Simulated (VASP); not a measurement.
Output of a VASP run:

**OSZICAR**
```
...
       N       E                     dE             d eps       ncg     rms          rms(c)
DAV:   1    -0.359821205728E+02   -0.81925E-02   -0.43436E+00  3114   0.155E+01    0.768E-01
DAV:   2    -0.360006286444E+02   -0.18508E-01   -0.19214E-01  3800   0.263E+00    0.239E-01
DAV:   3    -0.360005753708E+02    0.53274E-04   -0.29068E-03  2940   0.307E-01
   4 F= -.36000575E+02 E0= -.36000563E+02  d E =-.266368E-01
       N       E                     dE             d eps       ncg     rms          rms(c)
DAV:   1    -0.360006089858E+02    0.19659E-04   -0.36702E-01  3156   0.451E+00    0.226E-01
DAV:   2    -0.360021101266E+02   -0.15011E-02   -0.16137E-02  3793   0.771E-01    0.133E-01
DAV:   3    -0.360021060253E+02    0.41013E-05   -0.25783E-04  2131   0.933E-02
   5 F= -.36002106E+02 E0= -.36002093E+02  d E =-.281675E-01
       N       E                     dE             d eps       ncg     rms          rms(c)
DAV:   1    -0.360071837841E+02   -0.50737E-02   -0.17038E+00  3121   0.935E+00    0.432E-01
DAV:   2    -0.360144860263E+02   -0.73022E-02   -0.75346E-02  3626   0.161E+00    0.154E-01
DAV:   3    -0.360144794566E+02    0.65697E-05   -0.10848E-03  2557   0.194E-01
   6 F= -.36014479E+02 E0= -.36014468E+02  d E =-.123734E-01
       N       E                     dE             d eps       ncg     rms          rms(c)
DAV:   1    -0.360144263377E+02    0.59689E-04   -0.38286E-01  3142   0.444E+00    0.196E-01
DAV:   2    -0.360160696042E+02   -0.16433E-02   -0.16984E-02  3681   0.767E-01    0.109E-01
DAV:   3    -0.360160722213E+02   -0.26171E-05   -0.24075E-04  2180   0.926E-02
   7 F= -.36016072E+02 E0= -.36016061E+02  d E =-.139662E-01
       N       E                     dE             d eps       ncg     rms          rms(c)
DAV:   1    -0.360160725686E+02   -0.29644E-05   -0.14914E-03  2405   0.291E-01    0.302E-02
DAV:   2    -0.360160858833E+02   -0.13315E-04   -0.12867E-04  1851   0.630E-02
   8 F= -.36016086E+02 E0= -.36016075E+02  d E =-.139799E-01
       N       E                     dE             d eps       ncg     rms          rms(c)
DAV:   1    -0.360168496724E+02   -0.77710E-03   -0.97345E-02  3142   0.190E+00    0.187E-01
DAV:   2    -0.360172404249E+02   -0.39075E-03   -0.44845E-03  3651   0.342E-01
   9 F= -.36017240E+02 E0= -.36017229E+02  d E =-.115454E-02
       N       E                     dE             d eps       ncg     rms          rms(c)
DAV:   1    -0.360172832685E+02   -0.43360E-03   -0.65033E-03  3338   0.492E-01    0.700E-02
DAV:   2    -0.360173033977E+02   -0.20129E-04   -0.27835E-04  1886   0.905E-02
  10 F= -.36017303E+02 E0= -.36017292E+02  d E =-.121751E-02
       N       E                     dE             d eps       ncg     rms          rms(c)
DAV:   1    -0.360173039668E+02   -0.20698E-04   -0.21759E-04  1781   0.945E-02    0.305E-02
DAV:   2    -0.360173059582E+02   -0.19913E-05   -0.34815E-05  1802   0.307E-02
  11 F= -.36017306E+02 E0= -.36017294E+02  d E =-.122007E-02
       N       E                     dE             d eps       ncg     rms          rms(c)
DAV:   1    -0.360171588811E+02    0.14509E-03   -0.58641E-02  3107   0.176E+00    0.685E-02
DAV:   2    -0.360173859595E+02   -0.22708E-03   -0.23549E-03  2594   0.305E-01
  12 F= -.36017386E+02 E0= -.36017374E+02  d E =-.800014E-04
```

### OUTCAR
```
------------------------ aborting loop because EDIFF is reached ----------------------------------------
  FORCE on cell =-STRESS in cart. coord.  units (eV):
  Direction    XX          YY          ZZ          XY          YZ          ZX
  --------------------------------------------------------------------------------------
  Total        0.9012360      0.9310377      1.5008299     -0.0054455      0.0204100     -0.0054640
  in kB        9.4650791      9.7780666     15.7622135     -0.0571906      0.2143526     -0.0573845
  external PRESSURE =      11.6684531 kB  Pullay stress =       0.0000000 kB
  volume of cell :      152.55
      direct lattice vectors                 reciprocal lattice vectors
     1.770736000 -3.067005000  0.000000000     0.282368461 -0.163025492  0.000000000
     1.770736000  3.067005000  0.000000000     0.282368461  0.163025492  0.000000000
     0.000000000  0.000000000 14.045156000     0.000000000  0.000000000  0.071198924
 POSITION                                       TOTAL-FORCE (eV/Angst)
 -----------------------------------------------------------------------------------
      1.76314      0.99848     12.32587         0.003612      0.005159     -0.002315
      1.77857     -0.99902      5.33841        -0.001586     -0.005935     -0.021197
      1.77786     -0.99811      1.72003         0.003121     -0.010603     -0.018095
      1.76320      0.99883      8.70676         0.003095      0.003825      0.010382
      1.77846      1.04575      3.52828        -0.011314      0.007717      0.026033
      1.76319     -1.04593     10.51611         0.003072     -0.000164      0.005192
 -----------------------------------------------------------------------------------
    total drift:                               -0.010198      0.007103      0.020202
  FREE ENERGIE OF THE ION-ELECTRON SYSTEM (eV)
  ---------------------------------------------------
  free  energy   TOTEN  =       -36.0173859595 eV

  energy  without entropy=      -36.0173629195  energy(sigma->0) =      -36.01737444

 reached required accuracy - stopping structural energy minimisation
```
(Selected blocks of OUTCAR.)

**POSCAR**
```
MoTe2
1
    1.7707360000    -3.0670050000     0.0000000000
    1.7707360000     3.0670050000     0.0000000000
    0.0000000000     0.0000000000    14.0451560000
Te Mo
4 2
Direct
  0.3421970000   0.6665030000   0.8805630000
  0.6427620000   0.3276210000   0.3801510000
  0.6921990000   0.3782680000   0.1209440000
  0.3257350000   0.6412480000   0.6176140000
  0.3258390000   0.6475200000   0.2536260000
  0.6712680000   0.3388400000   0.7471020000
```

**Question.** Reconstruct the remaining input files.

**Answer.** This is not unique; one that fits is the input of the run itself, PBE GGA, plane waves, VASP's PBE PAW potentials (set 64).

File KPOINTS:
```
Automatic
0
Gamma
  7 7 2
0 0 0
```

**INCAR**
```
! general
SYSTEM =MoTe2
PREC   =Accurate
ENCUT  =300   ! plane-wave cut-off (eV)
LREAL  =.False.   ! projection in real space or not
LASPH  =.True.

! electronic loop
EDIFF  =1E-03   ! SCF stop (eV)
NELM   =100
ALGO   =Normal
LMAXMIX=4   ! l cut-off of mixed one-centre charges

! smearing
ISMEAR =-1   ! Fermi-Dirac
SIGMA  =0.05   ! width (eV)

! functional
GGA    =PE   ! PBE

! ions
IBRION =2   ! conjugate gradients
NSW    =50   ! most ionic steps
ISIF   =2   ! forces and stress, cell fixed
EDIFFG =-0.03   ! ionic stop

! output
LWAVE  =.False.
LCHARG =.False.
```

POTCAR, in this order: Te Mo_sv (PBE.64 set). Program: vasp_std.

At this cut-off the stress carries a Pulay error, which pulls relaxed volumes low.

The structure is a typed MoTe2 crystal. In the starting cell atoms are displaced from their ideal sites. This run relaxes the ions in a fixed cell. The run is one of a series of settings (EDIFF = 1E-03, EDIFFG = -0.03, IBRION = 2, NSW = 50 against the base run), some of them coarse on purpose.
